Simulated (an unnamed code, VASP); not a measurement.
## Cross-check of BaLiCl3 between VASP and the unnamed code

Wanted: the spread between two codes on one cell, functional and k mesh. The cell is generated by rule, not measured, and may not be a known phase. Of the first pair: The cell is taken from a series of runs on this material, whose earlier steps may have relaxed, scaled, displaced or heated it; both programs get it as it stands.

Method: plane waves, with VASP 6.6.1 beside it; PBEsol, in the unnamed code.

## Step 1: Set-up

It takes space group Pm-3m (No. 221, cubic). Conventional cell: a = 4.791 Å, b = 4.791 Å, c = 4.791 Å, α = 90.00°, β = 90.00°, γ = 90.00°. Ba has 12 Cl at 3.39 Å nearest. Nearest to Li lie 6 Cl at 2.40 Å. Cl has 2 Li at 2.40 Å and 4 Ba at 3.39 Å nearest. Farther neighbours and most contacts between anions are not listed.

## Step 2: unnamed code: relaxation of cell and atoms, PBEsol, pair 1

The unnamed code runs on its default PAW (the set named soft_2) files.

The relaxed volume is the usual yardstick between codes: in a stiff, nearly cubic crystal its relative difference is about their pressure difference at one cell divided by the bulk modulus.

The input, input.yaml:

```yaml
crystal:
  lattice:
    - [4.7911825675, 0.0, 0.0]
    - [0.0, 4.7911825675, 0.0]
    - [0.0, 0.0, 4.7911825675]
  atoms:
    - { symbol: Ba, position: [0.0, 0.0, 0.0] }
    - { symbol: Li, position: [0.5, 0.5, 0.5] }
    - { symbol: Cl, position: [0.0, 0.5, 0.5] }
    - { symbol: Cl, position: [0.5, 0.5, 0.0] }
    - { symbol: Cl, position: [0.5, 0.0, 0.5] }
kpoints:
  mp_grid: { grid: [4, 4, 4] }
hamiltonian:
  xc: pbesol
scf:
  occupations: { method: fixed }
output:
  forces: true
  stress: true
  eigenvalues: true
relax:
  adjacent_minimum: "off"
  f_tol: 0.001
  max_steps: 60
  cell: { stress_tol: 0.01 }
```

Run with:

```
dft run input.yaml --threads 4 --pin off --max-ram 7168MiB --backend cpu --events-out ev --progress --plain --runs-dir out
```

Numbers of over 12 decimals in the logs are rounded to 6 here.

The program printed:

```text
Engine: dft, aarch64-unknown-linux-gnu
Pseudopotentials: kind: paw
Pseudopotential: Ba, paw, valence charge 10, recommended cutoff 420 eV (normal), Ba.paw
Pseudopotential: Li, paw, valence charge 3, recommended cutoff 420 eV (normal), Li.paw
Pseudopotential: Cl, paw, valence charge 7, recommended cutoff 420 eV (normal), Cl.paw
Functional definition: PBEsol
  exchange = pbesol_x
  correlation = pbesol_c
Crystal: 5 atoms, lattice volume = 109.984 Å³
Basis set: ecut = 420 eV, 2109 PW (Γ), exchange–correlation on 72×72×72 points (8 copies of the dense FFT grid, shifted against one another)
Bands: 22, of which v1, the nominal top of the filled ones, is band 17 counted from 1 (16 counted from 0)
Symmetry: 48 space group operations
Space group: Pm-3m (ITA 221), of the structure as read, at distance tolerance 4.8e-5 Å
k-points: 10 of 64
Non-local potential: Ba, projectors of the file, l = 0: 3, l = 1: 2, l = 2: 2, l = 3: 2
Non-local potential: Li, projectors of the file, l = 0: 3, l = 1: 2, l = 2: 1
Non-local potential: Cl, projectors of the file, l = 0: 2, l = 1: 2, l = 2: 2
PAW form: soft (Blöchl's): semilocal exchange-correlation on the pseudo side does not see the compensation charge
PAW frozen core: Ba, regenerated for the run's functional, and the local potential with it (the file was generated under x = pbe(κ = 0.804, μ = 0.219515), c = pbe(β = 0.066725))
PAW frozen core: Cl, regenerated for the run's functional, and the local potential with it (the file was generated under x = pbe(κ = 0.804, μ = 0.219515), c = pbe(β = 0.066725))
PAW one-centre angular grid: Ba, 194 points (default); XC on 64 Gauss nodes
PAW one-centre angular grid: Li, 110 points (default); XC on 64 Gauss nodes
PAW one-centre angular grid: Cl, 110 points (default); XC on 64 Gauss nodes
Initial density: superposition of atomic densities (neutral atoms: chi_scale 0, normalization atom), corrected by the library's trained network
Initial wavefunctions: pseudopotential atomic-orbital guess
Functional: x = pbesol(κ = 0.804, μ = 0.123457), c = pbesol(β = 0.046)
SCF iter   1: F=—  HF=-9259.192786 eV  |F-HF|=—  |Δ(HF+E_count)|=         —  Δρ=4.02e-3  dr2=2.48e-2  ethr=1.77e-3  ⟨swp⟩=5.5  Hψ=1004  notcnv=0  defer=24
preconditioner: auto → Resta (q_TF=auto, 2.243 Å⁻¹)  ε∞=3.7  [insulator: Δε(μ)=4.037 eV  Ē_g=11.909 eV  n_scr=18 (ndim 8)  ℏωp=19.4 eV  f_vac=0.000  ε∞_Penn≈3.7]
SCF iter   2: F=—  HF=-9259.184840 eV  |F-HF|=—  |Δ(HF+E_count)|=   7.95e-3  Δρ=1.95e-3  dr2=6.15e-3  ethr=7.29e-5  ⟨swp⟩=3.2  Hψ=468  notcnv=0  defer=29
SCF iter   3: F=—  HF=-9259.183677 eV  |F-HF|=—  |Δ(HF+E_count)|=   1.16e-3  Δρ=5.39e-4  dr2=2.37e-4  ethr=1.81e-5  ⟨swp⟩=3.0  Hψ=388  notcnv=0  defer=28
SCF iter   4: F=—  HF=-9259.183685 eV  |F-HF|=—  |Δ(HF+E_count)|=   7.51e-6  Δρ=1.83e-4  dr2=7.06e-5  ethr=6.98e-7  ⟨swp⟩=2.0  Hψ=373  notcnv=0  defer=28
SCF iter   5: F=—  HF=-9259.183674 eV  |F-HF|=—  |Δ(HF+E_count)|=   1.11e-5  Δρ=7.04e-5  dr2=1.14e-5  ethr=2.08e-7  ⟨swp⟩=2.4  Hψ=360  notcnv=0  defer=16
SCF iter   6: F=—  HF=-9259.183672 eV  |F-HF|=—  |Δ(HF+E_count)|=   2.06e-6  Δρ=1.76e-5  dr2=8.28e-7  ethr=3.36e-8  ⟨swp⟩=2.0  Hψ=294  notcnv=0  defer=18
SCF iter   7: F=-9259.183671 eV  HF=-9259.183671 eV  |F-HF|=2.03e-8  |Δ(HF+E_count)|=   1.88e-7  Δρ=3.15e-6  dr2=2.64e-8  ethr=2.94e-10  ⟨swp⟩=10.5  Hψ=1701  notcnv=0
SCF 1 converged in 7 iterations: F = -9259.183671 eV  dr2 = 2.64e-8
  greatest PAW one-centre occupation: 1.000 electrons in one spin orbital (limit 2), on the Li atom at site 1 (counted from 0), in its partial waves of l = 0
relax step   1: F+E_penalty+E_count = -9259.18367132 eV  Δ(F+E_penalty+E_count) = +0.000e0 eV  max|allowed force component| = 7.836e-30 eV/Å  Δτ_max = 0.0000 Å  P = +0.023 GPa  Ω = 109.984 Å³  (7 SCF iters, dr2 threshold 1.00e-7 eV, accepted)
[...]
relax step   2: F+E_penalty+E_count = -9259.18367533 eV  Δ(F+E_penalty+E_count) = -4.014e-6 eV  max|allowed force component| = 1.709e-29 eV/Å  Δτ_max = 0.0000 Å  P = +0.003 GPa  Ω = 110.042 Å³  energy of the carried Pulay correction = -7.927e-7 eV  (4 SCF iters, dr2 threshold 1.38e-9 eV, accepted)
[...]
relax step   3: F+E_penalty+E_count = -9259.18367533 eV  Δ(F+E_penalty+E_count) = -4.547e-11 eV  max|allowed force component| = 1.441e-29 eV/Å  Δτ_max = 0.0000 Å  P = +0.003 GPa  Ω = 110.042 Å³  stress off target by 2.83e-3 GPa  SCF on the basis re-selected at this cell (its energy is not comparable with the rows above)  (8 SCF iters)
basis re-selected at this cell: Δ(F+E_penalty+E_count) = -4.547e-11 eV, ΔP = +0.000 GPa vs the last step (what re-selecting the basis moved, of the pressure what is left beyond the Pulay correction that the steps carried, after the strain that the cell walked since its last selection, with what the two solves' SCF thresholds leave and, on support functions, any second-order correction that the steps lacked; it is no  [...]
SCF converged after 8 iterations
Free energy (F): -9259.183675 eV
Harris-Foulkes:  -9259.183675 eV  (|F-HF|=1.82e-12)
Internal energy: -9259.183675 eV  (E = F + TS)
E sigma→0 (E₀):  -9259.183675 eV
Fermi energy:    4.670161 eV
--- Per-component energies (eV) ---
  E_band       = -147.317223
  E_kinetic    = 675.428130
  E_local      = -936.507003  (includes V_loc(G=0)·N_el)
  E_nonlocal   = 111.699804
  E_hartree    = 279.609454
  E_xc         = -497.732226
  E_vxc        = -516.625959  (∫ρ·V_xc dr)
  E_paw        = -7085.405867  (= ΣΔE_a)
  E_vpaw       = -40.531403  (= ΣTr[D̂ρ^β])
  E_aug_tail   = 0.000285  (compensation charges beyond the density's cutoff)
  E_ewald      = -1806.662983
  E_core_change = 0.386729  (= ΣΔE_core)
  E_smearing   = -0.000000  (= −TS)
  E_closure    = 0.000000  (closes the sum)
  Σ components = -9259.183675   (vs F -9259.183675, Δ=0.00e0)
--- Forces (eV/Å), atoms counted from 1 ---
  atom   1  Ba    -0.00000000    -0.00000000     0.00000000
  atom   2  Li     0.00000000     0.00000000     0.00000000
  atom   3  Cl     0.00000000     0.00000000    -0.00000000
  atom   4  Cl    -0.00000000     0.00000000     0.00000000
  atom   5  Cl    -0.00000000     0.00000000     0.00000000
  max |Σ_I F_I| component: 1.53e-29 eV/Å
--- Stress (GPa, compression-positive) ---
        0.002833      -0.000000      -0.000000
       -0.000000       0.002833       0.000000
       -0.000000       0.000000       0.002833
  P = ⅓ Tr σ = 0.0028 GPa (0.028 kbar)
--- Band table (eV; the first three rows and the last of 10) ---
  k-point 0: bands = [... 13 lower, 3.6953, 4.6161, 4.6161, 4.6161, 8.8193, 8.8193, 9.8180, 10.0821, ... 1 higher]
  k-point 1: bands = [... 13 lower, 3.5174, 4.0134, 4.4006, 4.4006, 9.4799, 9.6583, 10.2668, 10.8277, ... 1 higher]
  k-point 2: bands = [... 13 lower, 3.3970, 3.3970, 4.1657, 4.1657, 10.5022, 10.5043, 10.6459, 11.9833, ... 1 higher]
  k-point 9: bands = [... 13 lower, 4.5570, 4.6702, 4.6702, 4.6702, 10.1520, 10.1520, 10.1520, 11.1508, ... 1 higher]
--- Relaxed structure (2 steps of the walk, 2 accepted, 1 SCFs on fresh bases) ---
  F+E_penalty+E_count = -9259.18367533 eV   max|allowed force component| = 1.441e-29 eV/Å   (the final SCF, on the basis selected at the relaxed cell)
  cell:  # Å, volume = 110.0421 Å³
    - [4.792032, 0, 0]
    - [0, 4.792032, 0.0]
    - [0, 0.0, 4.792032]
  atoms:
    - { symbol: Ba, position: [0, 0, 0] }
    - { symbol: Li, position: [0.500000, 0.500000, 0.500000] }
    - { symbol: Cl, position: [0, 0.500000, 0.500000] }
    - { symbol: Cl, position: [0.500000, 0.500000, 0] }
    - { symbol: Cl, position: [0.500000, 0, 0.500000] }
```

Run time: 1.9 s. Hardware: 4 threads of Arm Neoverse V2, shared host.

Reading the cycles: dr2 is the Hartree energy of the density residual (eV), the measure of convergence; HF is the Harris–Foulkes estimate of the energy, which meets the free energy F at convergence.

## Step 3: VASP: relaxation of cell and atoms, PBEsol, pair 1

The same cell, functional and mesh now go to VASP, with its own data sets.

Lines of VASP's logs that name or quote its potential files are left out.

The input, INCAR:

```
SYSTEM = BaLiCl3
PREC = Accurate
ENCUT = 750
EDIFF = 1E-07
NELM = 120
ISMEAR = 0
SIGMA = 0.01
LREAL = .FALSE.
ALGO = Normal
GGA = PS
NBANDS = 23
LORBIT = 11
LWAVE = .FALSE.
LCHARG = .FALSE.
ISIF = 3
IBRION = 2
NSW = 80
EDIFFG = -0.005
LASPH = .TRUE.
GGA_COMPAT = .FALSE.
NELMIN = 4
EFERMI = MIDGAP
KPAR = 2
```

The input, POSCAR:

```
BaLiCl3
1.0
    4.7911830000      0.0000000000      0.0000000000
    0.0000000000      4.7911830000      0.0000000000
    0.0000000000      0.0000000000      4.7911830000
Ba Li Cl
1 1 3
Direct
    0.0000000000      0.0000000000      0.0000000000
    0.5000000000      0.5000000000      0.5000000000
    0.0000000000      0.5000000000      0.5000000000
    0.5000000000      0.5000000000      0.0000000000
    0.5000000000      0.0000000000      0.5000000000
```

The input, KPOINTS:

```
Automatic mesh
0
Gamma
4 4 4
0 0 0
```

The projector-augmented-wave data sets are Ba_sv, Li_sv and Cl (PBE family, release 64).

Run with:

```
mpirun -np 2 vasp_std
```

The program printed:

```text
[banner, memory and clock lines left out]
running    2 mpi-ranks, on    1 nodes
 distrk:  each k-point on    1 cores,    2 groups
 distr:  one band on    1 cores,    1 groups

 POSCAR found type information on POSCAR BaLiCl
 POSCAR found :  3 types and       5 ions
|                                                                             |
|               ----> ADVICE to this user running VASP <----                  |
|                                                                             |
|     You enforced a specific xc type in the INCAR file but a different       |
|     [... a line on the potential file left out ...]
|     I HOPE YOU KNOW WHAT YOU ARE DOING!                                     |
|                                                                             |

 LDA part: xc-table for (Slater+PW92), standard interpolation
 POSCAR, INCAR and KPOINTS ok, starting setup
 FFT: planning ... GRIDC
 FFT: planning ... GRID_SOFT
 FFT: planning ... GRID
 WAVECAR not read
 entering main loop
       N       E                     dE             d eps       ncg     rms          rms(c)
DAV:   1     0.288608421000E+03    0.28861E+03   -0.19509E+04   460   0.183E+03
DAV:   2     0.268324023797E+01   -0.28593E+03   -0.27503E+03   632   0.306E+02
DAV:   3    -0.201723058561E+02   -0.22856E+02   -0.22772E+02   705   0.873E+01
DAV:   4    -0.215318384723E+02   -0.13595E+01   -0.13584E+01   781   0.157E+01
DAV:   5    -0.215811584950E+02   -0.49320E-01   -0.49319E-01   657   0.222E+00    0.493E+00
DAV:   6    -0.212416662523E+02    0.33949E+00   -0.56002E-01   566   0.364E+00    0.343E+00
DAV:   7    -0.211789208573E+02    0.62745E-01   -0.25954E-01   597   0.265E+00    0.140E+00
DAV:   8    -0.211776663291E+02    0.12545E-02   -0.43974E-02   602   0.116E+00    0.175E-01
DAV:   9    -0.211778595477E+02   -0.19322E-03   -0.27431E-03   701   0.275E-01    0.817E-02
DAV:  10    -0.211779825522E+02   -0.12300E-03   -0.59584E-04   552   0.144E-01    0.146E-02
DAV:  11    -0.211779916176E+02   -0.90654E-05   -0.58738E-05   732   0.296E-02    0.119E-02
DAV:  12    -0.211779921027E+02   -0.48512E-06   -0.21835E-06   587   0.827E-03    0.636E-03
DAV:  13    -0.211779930460E+02   -0.94328E-06   -0.13763E-06   617   0.707E-03    0.696E-04
DAV:  14    -0.211779930687E+02   -0.22676E-07   -0.97944E-08   407   0.176E-03
   1 F= -.21177993E+02 E0= -.21177993E+02  d E =-.211780E+02
 curvature:   0.00 expect dE= 0.000E+00 dE for cont linesearch  0.000E+00
 trial: gam= 0.00000 g(F)=  0.000E+00 g(S)=  0.184E-02 ort = 0.000E+00 (trialstep = 0.100E+01)
 search vector abs. value=  0.184E-02
 bond charge predicted
       N       E                     dE             d eps       ncg     rms          rms(c)
DAV:   1    -0.211888074566E+02   -0.10814E-01   -0.22509E-01   537   0.277E+00    0.598E-01
DAV:   2    -0.211805620631E+02    0.82454E-02   -0.18870E-02   495   0.751E-01    0.195E-01
DAV:   3    -0.211791804773E+02    0.13816E-02   -0.48874E-03   654   0.351E-01    0.120E-01
DAV:   4    -0.211791173979E+02    0.63079E-04   -0.29926E-04   671   0.953E-02    0.464E-02
DAV:   5    -0.211791148254E+02    0.25725E-05   -0.72045E-05   692   0.410E-02    0.173E-02
DAV:   6    -0.211791121138E+02    0.27116E-05   -0.69815E-06   562   0.154E-02    0.175E-03
DAV:   7    -0.211791119065E+02    0.20724E-06   -0.61687E-07   588   0.453E-03    0.115E-03
DAV:   8    -0.211791119451E+02   -0.38617E-07   -0.26711E-08   335   0.109E-03
   2 F= -.21179112E+02 E0= -.21179112E+02  d E =-.111888E-02
 trial-energy change:   -0.001119  1 .order   -0.001112   -0.001839   -0.000385
 step:   1.2550(harm=  1.2644)  dis= 0.00000  next Energy=   -21.179161 (dE=-0.117E-02)
 bond charge predicted
       N       E                     dE             d eps       ncg     rms          rms(c)
DAV:   1    -0.211797974725E+02   -0.68557E-03   -0.14665E-02   551   0.708E-01    0.153E-01
DAV:   2    -0.211792654021E+02    0.53207E-03   -0.12262E-03   488   0.191E-01    0.498E-02
DAV:   3    -0.211791758168E+02    0.89585E-04   -0.31668E-04   654   0.893E-02    0.307E-02
DAV:   4    -0.211791688285E+02    0.69883E-05   -0.19622E-05   686   0.243E-02    0.117E-02
DAV:   5    -0.211791671022E+02    0.17263E-05   -0.45001E-06   685   0.103E-02    0.438E-03
DAV:   6    -0.211791661982E+02    0.90394E-06   -0.43639E-07   545   0.388E-03    0.432E-04
DAV:   7    -0.211791661562E+02    0.42050E-07   -0.33211E-08   321   0.114E-03
   3 F= -.21179166E+02 E0= -.21179166E+02  d E =-.117309E-02
 curvature:  -0.63 expect dE=-0.231E-06 dE for cont linesearch -0.231E-06
 trial: gam=-0.01391 g(F)=  0.175E-66 g(S)=  0.366E-06 ort = 0.259E-04 (trialstep = 0.105E+01)
 search vector abs. value=  0.173E-09
 reached required accuracy - stopping structural energy minimisation
```

From OUTCAR (step 3):

```text
ion  position               nearest neighbor table
   1  0.000  0.000  0.000-   3 3.39   4 3.39   5 3.39   3 3.39   5 3.39   3 3.39   4 3.39   3 3.39
                             4 3.39   5 3.39   5 3.39   4 3.39
   2  0.500  0.500  0.500-   3 2.40   4 2.40   5 2.40   4 2.40   5 2.40   3 2.40
   3  0.000  0.500  0.500-   2 2.40   2 2.40   1 3.39   1 3.39   1 3.39   1 3.39
   4  0.500  0.500  0.000-   2 2.40   2 2.40   1 3.39   1 3.39   1 3.39   1 3.39
   5  0.500  0.000  0.500-   2 2.40   2 2.40   1 3.39   1 3.39   1 3.39   1 3.39

  LATTYP: Found a simple cubic cell.
 ALAT       =     4.7911830000

 Subroutine GETGRP returns: Found 48 space group operations
 (whereof 48 operations were pure point group operations)

The static configuration has the point symmetry O_h .

 Found     10 irreducible k-points:

   k-points           NKPTS =     10   k-points in BZ     NKDIM =     10   number of bands    NBANDS=     23

   dimension x,y,z NGX =    48 NGY =   48 NGZ =   48
   dimension x,y,z NGXF=    96 NGYF=   96 NGZF=   96

   ENCUT  =  750.0 eV  55.12 Ry    7.42 a.u.  10.70 10.70 10.70*2*pi/ulx,y,z

   NELECT =      34.0000    total number of electrons

 k-points in reciprocal lattice and weights: Automatic mesh
   0.00000000  0.00000000  0.00000000       0.016
   0.25000000  0.00000000  0.00000000       0.094
   0.50000000  0.00000000  0.00000000       0.047
   0.25000000  0.25000000  0.00000000       0.188
   0.50000000  0.25000000  0.00000000       0.188
   0.50000000  0.50000000  0.00000000       0.047
   0.25000000  0.25000000  0.25000000       0.125
   0.50000000  0.25000000  0.25000000       0.188
   0.50000000  0.50000000  0.25000000       0.094
   0.50000000  0.50000000  0.50000000       0.016

 average (electrostatic) potential at core
       1 -36.6572       2 -60.3359       3 -92.1281       4 -92.1281       5 -92.1281

 E-fermi :   3.4118

 k-point     1 :       0.0000    0.0000    0.0000
  band No.  band energies     occupation
    ...
     13       0.4008      2.00000
     14       0.4008      2.00000
     15       1.2859      2.00000
     16       1.2859      2.00000
     17       1.2859      2.00000
     18       5.4668      0.00000
     19       5.4668      0.00000
     20       6.4305      0.00000
     21       6.7303      0.00000
     22       6.7303      0.00000
    ...

 k-point     2 :       0.2500    0.0000    0.0000
  band No.  band energies     occupation
    ...
     13       0.2171      2.00000
     14       0.2171      2.00000
     15       0.6869      2.00000
     16       1.0738      2.00000
     17       1.0738      2.00000
     18       6.1386      0.00000
     19       6.3113      0.00000
     20       6.9115      0.00000
     21       7.4431      0.00000
     22       7.6336      0.00000
    ...

 k-point     3 :       0.5000    0.0000    0.0000
  band No.  band energies     occupation
    ...
     13      -0.1188      2.00000
     14       0.0921      2.00000
     15       0.0921      2.00000
     16       0.8422      2.00000
     17       0.8422      2.00000
     18       7.1219      0.00000
     19       7.1336      0.00000
     20       7.2662      0.00000
     21       8.9094      0.00000
     22       8.9094      0.00000
    ...

  Total        0.0035566      0.0035566      0.0035566     -0.0000000      0.0000000     -0.0000000
  in kB        0.0513396      0.0513396      0.0513396     -0.0000000      0.0000000     -0.0000000
  external PRESSURE =       0.0513396 kB  Pullay stress =       0.0000000 kB

  energy-cutoff  :      750.00
  volume of cell :      110.99
      direct lattice vectors                 reciprocal lattice vectors
     4.805807063  0.000000000 -0.000000000     0.208081595 -0.000000000 -0.000000000
     0.000000000  4.805807063 -0.000000000    -0.000000000  0.208081595  0.000000000
     0.000000000 -0.000000000  4.805807063     0.000000000  0.000000000  0.208081595

 POSITION                                       TOTAL-FORCE (eV/Angst)
 -----------------------------------------------------------------------------------
      0.00000      0.00000      0.00000        -0.000000      0.000000      0.000000
      2.40290      2.40290      2.40290         0.000000     -0.000000      0.000000
      0.00000      2.40290      2.40290        -0.000000      0.000000      0.000000
      2.40290      2.40290     -0.00000        -0.000000      0.000000      0.000000
      2.40290      0.00000      2.40290        -0.000000      0.000000      0.000000
 -----------------------------------------------------------------------------------
    total drift:                                0.000000     -0.000000     -0.000000

  FREE ENERGIE OF THE ION-ELECTRON SYSTEM (eV)
  ---------------------------------------------------
  free  energy   TOTEN  =       -21.1791661562 eV

  energy  without entropy=      -21.1791661562  energy(sigma->0) =      -21.17916616

 reached required accuracy - stopping structural energy minimisation

 total charge
# of ion       s       p       d       tot
------------------------------------------
    1        1.984   5.603   0.170   7.757
    2        2.017   0.058   0.000   2.074
    3        1.584   3.551   0.000   5.135
    4        1.584   3.551   0.000   5.135
    5        1.584   3.551   0.000   5.135
--------------------------------------------------
tot          8.753  16.315   0.170  25.237

[... 3 further parts left out ...]
```

Harder data sets than Ba_sv exist (the GW ones), and pressures, volumes and forces can shift noticeably with them.

## Step 4: Side by side

Known differences besides the potentials themselves: fixed occupations in the unnamed code, narrow Gaussian smearing in VASP; the cutoff is 420 eV in the unnamed code and 750 eV in VASP; the unnamed code makes its cores anew for this functional, VASP keeps those of its PBE data sets; the unnamed code adds a Pulay correction to the stress that steers its cell, VASP none. Total energies have different zeros and are not compared.

Compared:

```
                                         quantity  unnamed   VASP  difference
                                      volume (Å³)  110.04  110.99     -0.86 %
edge a after relaxation, in the typed setting (Å)   4.792   4.806     -0.29 %
```

(Continued in part 2 of 2.)

[Lines on the potential files, build, host, timing and source positions are cut from VASP's logs without a mark.]

[Logs are printed without paths, hosts, clocks, repeated set-up lines and the standing remarks that a program may print on its own settings, such as how far it seeks lower states.]

[Hosts, paths, dates, database ids (printed as entryN), source tags and the programs' standing remarks are cut or masked in the printed files.]

[VASP runs that did not converge can be left out without a line of their own.]
